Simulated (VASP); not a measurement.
VASP runs on NiAl (CsCl type) share one base input (PBE GGA, plane waves, VASP's PBE PAW potentials (set 64)) and change the settings named in each case.

KPOINTS:
```
Automatic
0
Gamma
 11 11 11
```

### INCAR
```
SYSTEM = NiAl
PREC = Accurate
ENCUT = 400
EDIFF = 1E-6
NELM = 100
ALGO = Normal
LREAL = .FALSE.
LASPH = .TRUE.
ISMEAR = 1
SIGMA = 0.1
GGA = PE
LMAXMIX = 4
LWAVE = .FALSE.
LCHARG = .FALSE.
ISIF = 2
```

POSCAR:
```
NiAl
1
    2.9656080000     0.0000000000     0.0000000000
    0.0000000000     2.9478510000     0.0000000000
    0.0000000000     0.0000000000     2.9100140000
Al Ni
1 1
Direct
  0.5000000000   0.5000000000   0.5000000000
  0.0094750000   0.0000000000   0.0000000000
```

POTCAR, in this order: Al Ni (PBE.64 set). Program: vasp_std.

| change | E(σ→0) (eV/atom) | pressure (GPa) | largest force (eV/Å) | −TS (eV) |
|---|---|---|---|---|
| base run | -5.2532 | -7.03 | 0.131 | -0.0004 |
| LDAU = .TRUE., LDAUJ = 0 0, LDAUL = -1 2, LDAUTYPE = 2, LDAUU = 0 1.0 | -4.9345 | -8.06 | 0.126 | -0.0004 |
| LDAU = .TRUE., LDAUJ = 0 0, LDAUL = -1 2, LDAUTYPE = 2, LDAUU = 0 2.0 | -4.6247 | -8.98 | 0.121 | -0.0003 |
| LDAU = .TRUE., LDAUJ = 0 0, LDAUL = -1 2, LDAUTYPE = 2, LDAUU = 0 3.0 | -4.3246 | -9.94 | 0.116 | -0.0001 |
| LDAU = .TRUE., LDAUJ = 0 0, LDAUL = -1 2, LDAUTYPE = 2, LDAUU = 0 4.0 | -4.0346 | -11.02 | 0.111 | 0.0001 |
| LDAU = .TRUE., LDAUJ = 0 0, LDAUL = -1 2, LDAUTYPE = 2, LDAUU = 0 5.0 | -3.7554 | -12.20 | 0.105 | 0.0003 |
| LDAU = .TRUE., LDAUJ = 0 0, LDAUL = -1 2, LDAUTYPE = 2, LDAUU = 0 6.0 | -3.4878 | -13.47 | 0.100 | 0.0003 |
| LDAU = .TRUE., LDAUJ = 0 0, LDAUL = -1 2, LDAUTYPE = 2, LDAUU = 0 8.0 | -2.9903 | -16.13 | 0.088 | 0.0003 |
| LDAU = .TRUE., LDAUJ = 0 0, LDAUL = -1 2, LDAUTYPE = 2, LDAUU = 0 5.0, LMAXMIX = 2 | -3.7554 | -12.21 | 0.105 | 0.0003 |
 Energies of different potentials or functionals have different zeros.

Left out are runs that ran out of time, are held back, or changed the cell or the kind of run, fixed moments of cells without a moment, rows past the twelfth, gaps on odd meshes, pressures of charged cells and columns that move by less than the noise.

The compound is NiAl in the CsCl type structure. The cell was not relaxed at this level, it is distorted from the ideal structure. The run is not spin-polarised, so no magnetic state was tried. The electron count is odd and the run is not spin-polarised, which forces a metal.
